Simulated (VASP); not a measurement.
Input of a VASP 6.6.1 run:

The input INCAR:

```
PREC = Accurate ; ENCUT = 520
EDIFF = 1E-6 ; ISMEAR = -1
SIGMA = 0.05 ; LREAL = F
LASPH = T ; NELM = 100
ALGO = Normal ; ISIF = 2
LWAVE = F ; LCHARG = T
GGA = PS ; LELF = T
LVHAR = T ; NBANDS = 35
```

The input KPOINTS:

```
regular mesh
0
Gamma
  7 7 7
```

The input POSCAR:

```
In3Bi
1.0
    6.0525189373      0.0000000000      0.0000000000
    0.0000000000      6.0525189373      0.0000000000
    0.0000000000      0.0000000000      6.0525189373
Bi In
1 3
Direct
    0.0000000000      0.0000000000      0.0000000000
    0.5000000000      0.0000000000      0.0000000000
    0.0000000000      0.5000000000      0.0000000000
    0.0000000000      0.0000000000      0.5000000000
```

Potentials or basis: VASP PAW PBE potentials, release 64 (Bi_d, In_d).

Command:

```bash
$ cat potpaw_PBE.64/Bi_d/POTCAR potpaw_PBE.64/In_d/POTCAR > POTCAR
$ mpirun -np 1 vasp_std > vasp.out
```

(1) Estimate the pressure.

(2) Predict the band gap on the k mesh.

Results:

(1) 0.0 GPa.

(2) zero (bands 27 and 28 overlap by 1.10 eV).

Caveat: the PAW data sets were made with another functional, which shifts forces and pressure a little; spin-orbit coupling is left out, which moves the levels of the heavy elements.

Run time: the PBEsol single point behind this (4 atoms in its input) took 1.9 min of wall time on one MPI rank of Intel Xeon Platinum 8488C (Sapphire Rapids). The host was shared with other jobs, which can slow a run.
